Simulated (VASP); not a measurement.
Write the native input for VASP 6.6.1 that does the following.

```yaml
Task: single point
Functional: PBE
Potentials_or_basis: VASP PAW PBE potentials, release 64 (Y_sv, Mo_sv)
Cutoff: 520 eV
k_mesh: 6 × 6 × 6
Occupations: fermi-dirac, width 0.05 eV
Spin: no spin polarisation
Further_INCAR_settings: ALGO = Normal; EDIFF = 1e-07; NBANDS = 44
```

The structure of Y5Mo lies in POSCAR:

```
Y5Mo
1.0
    2.9403403500      1.6976062900      5.5525671600
   -2.9403403500      1.6976062900      5.5525671600
    0.0000000000     -3.3952125900      5.5525671600
Y Mo
5 1
Direct
    0.1663894200      0.8336105800      0.5000000000
    0.8336105800      0.5000000000      0.1663894200
    0.5000000000      0.1663894200      0.8336105800
    0.3326867200      0.3326867200      0.3326867200
    0.6673132800      0.6673132800      0.6673132800
    0.0000000000      0.0000000000      0.0000000000
```

The cell was built by a generator and needn't be a form met in nature.

These files were run (other wordings do the same):

INCAR

```
SYSTEM = Y5Mo
ALGO = Normal
EDIFF = 1E-7
ENCUT = 520
GGA = PE
ISIF = 2
ISMEAR = -1
LASPH = .True.
LCHARG = .False.
LREAL = .False.
LWAVE = .False.
NBANDS = 44
NELM = 60
PREC = Accurate
SIGMA = 0.05
```

KPOINTS

```
k-points
0
Gamma
  6 6 6
  0 0 0
```

Potentials or basis: VASP PAW PBE potentials, release 64 (Y_sv, Mo_sv).

Command:

```bash
$ cat potpaw_PBE.64/Y_sv/POTCAR potpaw_PBE.64/Mo_sv/POTCAR > POTCAR
$ mpirun -np 1 vasp_std > vasp.out
```

It gave:

```
Pressure               : 0.7 GPa
Largest force          : 0.470 eV/Å
Band gap on the k mesh : none (metal or under the smearing width)
```

It took 4.2 min on 1 thread of AMD EPYC 9R14 (Zen 4), with other jobs on the host, peak memory 0.42 GiB.
